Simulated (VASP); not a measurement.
**A VASP 6.6.1 relaxation on LaSb**

INCAR

```
EDIFFG = -5E-3
NELM = 120
NBANDS = 15
SIGMA = 0.02
GGA = CA
PREC = Accurate
LASPH = .TRUE.
ENCUT = 600
ISMEAR = -1
EDIFF = 1E-7
POTIM = 0.8
LREAL = .FALSE.
LWAVE = .FALSE.
NSW = 40
LCHARG = .FALSE.
ISIF = 3
IBRION = 2
```

KPOINTS

```
KPOINTS created by Atomic Simulation Environment
0
Gamma
6 6 6
0 0 0
```

POSCAR

```
La Sb
 1.0000000000000000
    -0.0000000000000000    3.2763314879537089    3.2763314879537089
     3.2763314879537089   -0.0000000000000000    3.2763314879537089
     3.2763314879537089    3.2763314879537089   -0.0000000000000000
 La  Sb
   1   1
Cartesian
  0.0000000000000000 -0.0000000000000000 -0.0000000000000000
  3.2763314879537089  3.2763314879537089  3.2763314879537089
```

The recommended LDA PAW datasets give the neutral cell 16 valence electrons.

Command

```
mpirun -np 1 vasp_std
```

OSZICAR

```
N       E                     dE             d eps       ncg     rms          rms(c)
DAV:   1     0.133171360821E+03    0.13317E+03   -0.58569E+03   480   0.138E+03
DAV:   2     0.107578459103E+01   -0.13210E+03   -0.12155E+03   638   0.194E+02
DAV:   3    -0.121276312754E+02   -0.13203E+02   -0.12829E+02   656   0.102E+02
DAV:   4    -0.129539951524E+02   -0.82636E+00   -0.82364E+00   897   0.199E+01
DAV:   5    -0.129720518527E+02   -0.18057E-01   -0.18047E-01   615   0.275E+00    0.351E+00
DAV:   6    -0.128690590555E+02    0.10299E+00   -0.22145E-01   717   0.205E+00    0.216E+00
DAV:   7    -0.128493150850E+02    0.19744E-01   -0.86569E-02   811   0.142E+00    0.740E-01
DAV:   8    -0.128484380711E+02    0.87701E-03   -0.13007E-02   804   0.830E-01    0.143E-01
DAV:   9    -0.128481155282E+02    0.32254E-03   -0.21378E-03   860   0.411E-01    0.460E-02
DAV:  10    -0.128480952766E+02    0.20252E-04   -0.18823E-04   772   0.672E-02    0.219E-02
...
DAV:  12    -0.129017456481E+02    0.92157E-08   -0.32178E-08   473   0.255E-03
   3 F= -.12901746E+02 E0= -.12901401E+02  d E =-.536460E-01
       N       E                     dE             d eps       ncg     rms          rms(c)
DAV:   1    -0.129019215307E+02   -0.17587E-03   -0.40172E-03   649   0.553E-01    0.576E-02
DAV:   2    -0.129018011247E+02    0.12041E-03   -0.30474E-04   798   0.224E-01    0.258E-02
DAV:   3    -0.129017738596E+02    0.27265E-04   -0.12095E-04   789   0.105E-01    0.614E-03
DAV:   4    -0.129017734598E+02    0.39985E-06   -0.84934E-06   841   0.287E-02    0.334E-03
DAV:   5    -0.129017735417E+02   -0.81938E-07   -0.10631E-06   870   0.672E-03    0.223E-03
DAV:   6    -0.129017736326E+02   -0.90853E-07   -0.27097E-07   638   0.290E-03
   4 F= -.12901774E+02 E0= -.12901412E+02  d E =-.536740E-01
```

Standard output (part)

```
POSCAR found type information on POSCAR LaSb
 POSCAR found :  2 types and       2 ions
 LDA part: xc-table for (Slater(with rela. corr.)+CA(PZ))
 , standard interpolation
 POSCAR, INCAR and KPOINTS ok, starting setup
 WAVECAR not read
 entering main loop
 curvature:   0.00 expect dE= 0.000E+00 dE for cont linesearch  0.000E+00
 search vector abs. value=  0.285E+00
 bond charge predicted
 trial-energy change:    0.133885  1 .order    0.154888   -0.284735    0.594511
 bond charge predicted
 curvature:  -0.16 expect dE=-0.263E-04 dE for cont linesearch -0.263E-04
 ZBRENT: interpolating
 opt :   0.3640  next Energy=   -12.901770 (dE=-0.537E-01)
 bond charge predicted
 curvature:  -0.15 expect dE=-0.700E-07 dE for cont linesearch -0.700E-07
 trial: gam=-0.00127 g(F)=  0.298E-60 g(S)=  0.460E-06 ort = 0.362E-03 (trialstep = 0.873E+00)
 search vector abs. value=  0.101E-09
 reached required accuracy - stopping structural energy minimisation
```

From OUTCAR

```
k-points           NKPTS =     16   k-points in BZ     NKDIM =     16   number of bands    NBANDS=     15

   NELECT =      16.0000    total number of electrons

   dimension x,y,z NGX =    40 NGY =   40 NGZ =   40
   dimension x,y,z NGXF=    80 NGYF=   80 NGZF=   80

  energy-cutoff  :      600.00
  volume of cell :       65.79
      direct lattice vectors                 reciprocal lattice vectors
    -0.000000000  3.204149791  3.204149791    -0.156047636  0.156047636  0.156047636
     3.204149791 -0.000000000  3.204149791     0.156047636 -0.156047636  0.156047636
     3.204149791  3.204149791  0.000000000     0.156047636  0.156047636 -0.156047636

 k-points in reciprocal lattice and weights: KPOINTS created by Atomic Simulation Env
   0.00000000  0.00000000  0.00000000       0.005
   0.16666667  0.00000000  0.00000000       0.037
   0.33333333  0.00000000  0.00000000       0.037
   0.50000000  0.00000000  0.00000000       0.019
   0.16666667  0.16666667  0.00000000       0.028
   0.33333333  0.16666667  0.00000000       0.111
   0.50000000  0.16666667  0.00000000       0.111
  -0.33333333  0.16666667  0.00000000       0.111
   ...

 E-fermi :   6.7725

 k-point     1 :       0.0000    0.0000    0.0000
  band No.  band energies     occupation
      1     -25.3709      2.00000
      2      -9.0387      2.00000
      3      -9.0387      2.00000
      4      -9.0387      2.00000
      5      -2.1534      2.00000
      6       7.1146      0.00000
      7       7.1146      0.00000
      8       7.1146      0.00000
      9       8.1423      0.00000
     10       8.1423      0.00000
     11       8.1423      0.00000
     12       8.8157      0.00000
     13       8.9398      0.00000
     14       8.9398      0.00000
     15       9.2280      0.00000

 k-point     2 :       0.1667    0.0000    0.0000
  band No.  band energies     occupation
      1     -25.3651      2.00000
      2      -9.1495      2.00000
      3      -9.0423      2.00000
      4      -9.0423      2.00000
      5      -1.8366      2.00000
      6       5.8833      2.00000
      7       6.3603      2.00000
      8       6.3603      2.00000
      9       8.2129      0.00000
     10       8.4345      0.00000
     11       8.4345      0.00000
     12       9.0338      0.00000
     13       9.0797      0.00000
     14       9.0797      0.00000
     15       9.2318      0.00000

 k-point     3 :       0.3333    0.0000    0.0000
  band No.  band energies     occupation
      1     -25.3535      2.00000
      2      -9.3554      2.00000
      3      -9.0493      2.00000
      4      -9.0493      2.00000
      5      -1.1294      2.00000
      6       4.2867      2.00000
      7       5.5105      2.00000
      8       5.5105      2.00000
      9       8.4494      0.00000
     10       8.8390      0.00000
     11       8.8390      0.00000
     12       9.1279      0.00000
     13       9.1279      0.00000
     14       9.1705      0.00000
     15       9.2372      0.00000

 ...

  Total       -0.0019926     -0.0019926     -0.0019926      0.0000000      0.0000000      0.0000000
  in kB       -0.0485245     -0.0485245     -0.0485245      0.0000000      0.0000000      0.0000000
  external PRESSURE =      -0.0485245 kB  Pullay stress =       0.0000000 kB

 POSITION                                       TOTAL-FORCE (eV/Angst)
 -----------------------------------------------------------------------------------
      3.20415     -0.00000      3.20415        -0.000000     -0.000000      0.000000
      3.20415      3.20415      3.20415         0.000000      0.000000     -0.000000
 -----------------------------------------------------------------------------------
    total drift:                                0.000000     -0.000000     -0.000000

  FREE ENERGIE OF THE ION-ELECTRON SYSTEM (eV)
  ---------------------------------------------------
  free  energy   TOTEN  =       -12.9017736326 eV

  energy  without entropy=      -12.9010498204  energy(sigma->0) =      -12.90141173
```

| ionic step | ΔE (meV/atom) | volume (Å³) | largest force (eV/Å) | pressure (GPa) | electronic steps |
| --- | --- | --- | --- | --- | --- |
| 1 | 0.0 | 70.34 | 0.000 | -3.57 | 13 |
| 2 | 66.9 | 58.32 | 0.000 | 8.99 | 11 |
| 3 | -26.8 | 65.88 | 0.000 | -0.09 | 12 |
| 4 | -26.8 | 65.79 | 0.000 | 0.00 | 6 |

It converged. Results: relaxed cell vector lengths 4.531, 4.531, 4.531 Å; relaxed cell volume 65.79 Å³.

On sound settings the LDA relaxation ends at 65.80 Å³.

The run took about 1.8 min on one core of a shared host (Intel Xeon Platinum 8488C) and held 0.23 GiB at most.
